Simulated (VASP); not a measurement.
Method: PBE GGA, VASP's PBE PAW potentials (set 64) (plane waves; VASP 6.6.1).

VASP ran on this input.

INCAR:
```
SYSTEM = Be
PREC = Accurate
ENCUT = 400
EDIFF = 1E-6
NELM = 100
ALGO = Normal
LREAL = .FALSE.
LASPH = .TRUE.
ISMEAR = 0
SIGMA = 0.05
GGA = PE
LWAVE = .FALSE.
LCHARG = .FALSE.
ISIF = 2
NELECT = 4.5
```

POSCAR:
```
Be
1.0
  1.1687560000  -1.9896340000   0.0000000000
  1.1687560000   1.9896340000   0.0000000000
  0.0000000000   0.0000000000   3.5425540000
Be
2
Cart
  1.1687560000   0.6632126598   0.8856385000
  1.1951652106  -0.6632126598   2.6569155000
```

File KPOINTS:
```
Automatic mesh
0
Gamma
16 16 9
0 0 0
```

POTCAR, in this order: Be (PBE.64 set). Program: vasp_std.

The cell holds half an electron too many (charge -0.5), with a uniform compensating background. Its total energy and pressure depend on the zero chosen for the average potential, so they can't be compared directly with those of neutral Be.

Q: What does the run give for the energy per atom (σ→0), pressure, largest force, band gap (on the k-mesh)?

A: 
| Item | Value |
|---|---|
| energy per atom (σ→0) | -1.841 eV/atom |
| band gap (on the k-mesh) | none (metal, semimetal or under 0.01 eV) |
| pressure | 39.84 GPa |
| largest force | 0.085 eV/Å |

### OSZICAR
```
...
DAV:   4    -0.368276653619E+01   -0.57794E-04   -0.57792E-04 11616   0.154E-01
DAV:   5    -0.368276681823E+01   -0.28205E-06   -0.28184E-06  9768   0.321E-03    0.180E+00
DAV:   6    -0.370638047888E+01   -0.23614E-01   -0.15971E-02  8910   0.183E+00    0.804E-01
DAV:   7    -0.368238854614E+01    0.23992E-01   -0.11080E-02  8796   0.163E+00    0.633E-02
DAV:   8    -0.368239361527E+01   -0.50691E-05   -0.26109E-05 12222   0.584E-02    0.159E-02
DAV:   9    -0.368238425738E+01    0.93579E-05   -0.88812E-06  9000   0.348E-02    0.120E-03
DAV:  10    -0.368238450946E+01   -0.25208E-06   -0.33548E-08  6270   0.212E-03
   1 F= -.36823845E+01 E0= -.36816563E+01  d E =-.145637E-02
```

The crystal is Be in a distorted hcp structure: the cell is slightly strained away from hexagonal (γ = 119.1°) and was not relaxed at this level, and atoms are displaced from their ideal sites. The run is one of a series of settings (ISMEAR = 0, NELECT = 4.5, SIGMA = 0.05 against the base run), some of them coarse on purpose.
